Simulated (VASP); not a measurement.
Method: PBEsol GGA, VASP's PBE PAW potentials (set 64) (plane waves; VASP).

The input files of a VASP run:

POSCAR:
```
PdTe
1
    3.3896865768     0.0000000000     0.0000000000
   -0.0000000000     3.3896865768     0.0000000000
   -0.0000000000     0.0000000000     3.3896865768
Pd Te
1 1
Direct
  0.0000000000   0.0000000000   0.0000000000
  0.5000000000   0.5000000000   0.5000000000
```

**INCAR**
```
ALGO = Normal
EDIFF = 1E-7
ENCUT = 400
GGA = PS
ICHARG = 11
ISMEAR = 0
LASPH = .TRUE.
LCHARG = .FALSE.
LMAXMIX = 4
LORBIT = 11
LREAL = .FALSE.
LWAVE = .FALSE.
NELM = 100
PREC = Accurate
SIGMA = 0.05
SYSTEM = PdTe
```

File KPOINTS:
```
k-points along high-symmetry lines
15
Line-mode
Reciprocal
  0.000000   0.000000   0.000000 ! GAMMA
  0.000000   0.500000   0.000000 ! X

  0.000000   0.500000   0.000000 ! X
  0.500000   0.500000   0.000000 ! M

  0.500000   0.500000   0.000000 ! M
  0.000000   0.000000   0.000000 ! GAMMA

  0.000000   0.000000   0.000000 ! GAMMA
  0.500000   0.500000   0.500000 ! R

  0.500000   0.500000   0.500000 ! R
  0.000000   0.500000   0.000000 ! X

  0.500000   0.500000   0.500000 ! R
  0.500000   0.500000   0.000000 ! M
```

POTCAR, in this order: Pd Te (PBE.64 set). Program: vasp_std. Read from the step before: CHGCAR.

Output

### OUTCAR
```
 ion  position               nearest neighbor table
   1  0.000  0.000  0.000-   2 2.94   2 2.94   2 2.94   2 2.94   2 2.94   2 2.94   2 2.94   2 2.94
  LATTYP: Found a simple cubic cell.
 ALAT       =     3.3896865768
 Subroutine PRICEL returns:
 Original cell was already a primitive cell.
 Subroutine GETGRP returns: Found 48 space group operations
The static configuration has the point symmetry O_h .
The dynamic configuration has the point symmetry O_h .
 Subroutine INISYM returns: Found 48 space group operations
   k-points           NKPTS =     90   k-points in BZ     NKDIM =     90   number of bands    NBANDS=     12
   number of dos      NEDOS =    301   number of ions     NIONS =      2
   total plane-waves  NPLWV =  13824
   dimension x,y,z NGX =    24 NGY =   24 NGZ =   24
   dimension x,y,z NGXF=    48 NGYF=   48 NGZF=   48
   ions per type =               1   1
   PREC   = accura    normal or accurate (medium, high low for compatibility)
   ISTART =      0    job   : 0-new  1-cont  2-samecut
   ICHARG =     11    charge: 1-file 2-atom 10-const
   ISPIN  =      1    spin polarized calculation?
   LNONCOLLINEAR =      F non collinear calculations
   LSORBIT =      F    spin-orbit coupling
   INIWAV =      1    electr: 0-lowe 1-rand  2-diag
   ENCUT  =  400.0 eV  29.40 Ry    5.42 a.u.   5.53  5.53  5.53*2*pi/ulx,y,z
   NELM   =    100;   NELMIN=  2; NELMDL= -5     # of ELM steps
   EDIFF  = 0.1E-06   stopping-criterion for ELM
   LREAL  =      F    real-space projection
   NLSPLINE    = F    spline interpolate recip. space projectors
   LMAXMIX     =    4 max onsite mixed and CHGCAR
   VOSKOWN=      0    Vosko Wilk Nusair interpolation
   EDIFFG = 0.1E-05   stopping-criterion for IOM
   NSW    =      0    number of steps for IOM
   NBLOCK =      1;   KBLOCK =      1    inner block; outer block
   IBRION =     -1    ionic relax: 0-MD 1-quasi-New 2-CG
   NFREE  =      0    steps in history (QN), initial steepest desc. (CG)
   ISIF   =      2    stress and relaxation
   ISYM   =      2    0-nonsym 1-usesym 2-fastsym
   TEIN   =    0.0    initial temperature
   TEBEG  =    0.0;   TEEND  =   0.0 temperature during run
   SMASS  =  -3.00    Nose mass-parameter (am)
   PSTRESS=    0.0 pullay stress
   NELECT =      16.0000    total number of electrons
   EFERMI =   0.00;   METHOD = LEGACY
   ISMEAR =     0;   SIGMA  =   0.05  broadening in eV -4-tet -1-fermi 0-gaus
   IALGO  =     38    algorithm
   LDIAG  =      T    sub-space diagonalisation (order eigenvalues)
   IMIX   =      4    mixing-type and parameters
     AMIX     =   0.40;   BMIX     =  1.00
     AMIX_MAG =   1.60;   BMIX_MAG =  1.00
     AMIN     =   0.10
   GGA     = PS    functional components
   VOSKOWN =     0    Vosko Wilk Nusair interpolation
   LHFCALC =     F    Hartree Fock is set to
   LHFONE  =     F    Hartree Fock one center treatment
   AEXX    =    0.0000 exact exchange contribution
   IVDW    =     0    specifies the selected vdW correction
   LEPSILON=     F    determine dielectric tensor
   LRPA    =     F    only Hartree local field effects (RPA)
  energy-cutoff  :      400.00
  volume of cell :       38.95
      direct lattice vectors                 reciprocal lattice vectors
     3.389686577  0.000000000  0.000000000     0.295012526  0.000000000  0.000000000
     0.000000000  3.389686577  0.000000000     0.000000000  0.295012526  0.000000000
     0.000000000  0.000000000  3.389686577     0.000000000  0.000000000  0.295012526
 k-point     1 :   0.0000 0.0000 0.0000  plane waves:     739
 k-point     2 :   0.0000 0.0357 0.0000  plane waves:     739
 k-point     3 :   0.0000 0.0714 0.0000  plane waves:     731
 k-point     4 :   0.0000 0.1071 0.0000  plane waves:     731
 k-point     5 :   0.0000 0.1429 0.0000  plane waves:     723
 k-point     6 :   0.0000 0.1786 0.0000  plane waves:     719
 k-point     7 :   0.0000 0.2143 0.0000  plane waves:     715
 k-point     8 :   0.0000 0.2500 0.0000  plane waves:     699
 k-point     9 :   0.0000 0.2857 0.0000  plane waves:     703
 k-point    10 :   0.0000 0.3214 0.0000  plane waves:     711
 k-point    11 :   0.0000 0.3571 0.0000  plane waves:     695
...
```

File OSZICAR:
```
       N       E                     dE             d eps       ncg     rms          rms(c)
DAV:   1     0.647744249752E+02    0.64774E+02   -0.59897E+03  2168   0.929E+02
DAV:   2    -0.629208068816E+01   -0.71067E+02   -0.64806E+02  2452   0.199E+02
DAV:   3    -0.834921953351E+01   -0.20571E+01   -0.20233E+01  2564   0.353E+01
DAV:   4    -0.837019235107E+01   -0.20973E-01   -0.20953E-01  2376   0.399E+00
DAV:   5    -0.837055605609E+01   -0.36371E-03   -0.36370E-03  2460   0.530E-01
DAV:   6    -0.837056483302E+01   -0.87769E-05   -0.87784E-05  2460   0.798E-02
DAV:   7    -0.837056505073E+01   -0.21772E-06   -0.21768E-06  2488   0.129E-02
DAV:   8    -0.837056505663E+01   -0.58963E-08   -0.53294E-08  1692   0.213E-03
   1 F= -.83705651E+01 E0= -.83700556E+01  d E =-.101897E-02
```

### OUTCAR
```
 val. band max:       10.7985662660   @ k =   0.0000   0.2143   0.0000

 cond. band min:      10.8918696026   @ k =   0.5000   0.5000   0.4643



 k-point     1 :       0.0000    0.0000    0.0000
  band No.  band energies     occupation
      1      -3.8495      2.00000
      2       6.3998      2.00000
      3       6.3998      2.00000
      4       7.8735      2.00000
      5       7.8735      2.00000
      6       7.8735      2.00000
      7       9.5051      2.00000
      8       9.5051      2.00000
      9       9.5051      2.00000
     10      12.9332      0.00000
     11      16.9383      0.00000
     12      16.9383      0.00000

 k-point     2 :       0.0000    0.0357    0.0000
  band No.  band energies     occupation
      1      -3.8353      2.00000
      2       6.3859      2.00000
      3       6.4033      2.00000
      4       7.8353      2.00000
      5       7.8353      2.00000
      6       7.8740      2.00000
      7       9.3876      2.00000
      8       9.5591      2.00000
      9       9.5591      2.00000
     10      13.0428      0.00000
     11      16.9276      0.00000
     12      17.0082      0.00000

 k-point     3 :       0.0000    0.0714    0.0000
  band No.  band energies     occupation
      1      -3.7926      2.00000
      2       6.3368      2.00000
      3       6.4137      2.00000
      4       7.7338      2.00000
      5       7.7338      2.00000
      6       7.8755      2.00000
      7       9.0952      2.00000
      8       9.7076      2.00000
      9       9.7076      2.00000
     10      13.3137      0.00000
     11      16.8957      0.00000
     12      17.2218      0.00000

 k-point     4 :       0.0000    0.1071    0.0000
  band No.  band energies     occupation
      1      -3.7222      2.00000
      2       6.2292      2.00000
      3       6.4306      2.00000
      4       7.5951      2.00000
      5       7.5951      2.00000
      6       7.8780      2.00000
      7       8.7467      2.00000
...
```

This cell is a metal: bands cross the Fermi level, so the "val. band max" and "cond. band min" in the log are only the sampled levels next to it, not the edges of a gap. The Fermi level and occupations in this step come from the k-points on the path alone; the true Fermi level must be taken from a run on a uniform mesh. The density is held fixed in this step, so its total energy and stress have no physical meaning. Unless said otherwise, spin-orbit coupling is left out, though it shifts the bands of the heavy elements here.

The structure was generated: PdTe was put into the CsCl type type (Pm-3m), which need not be its known phase. It was relaxed first, which changed the volume by -17 %.
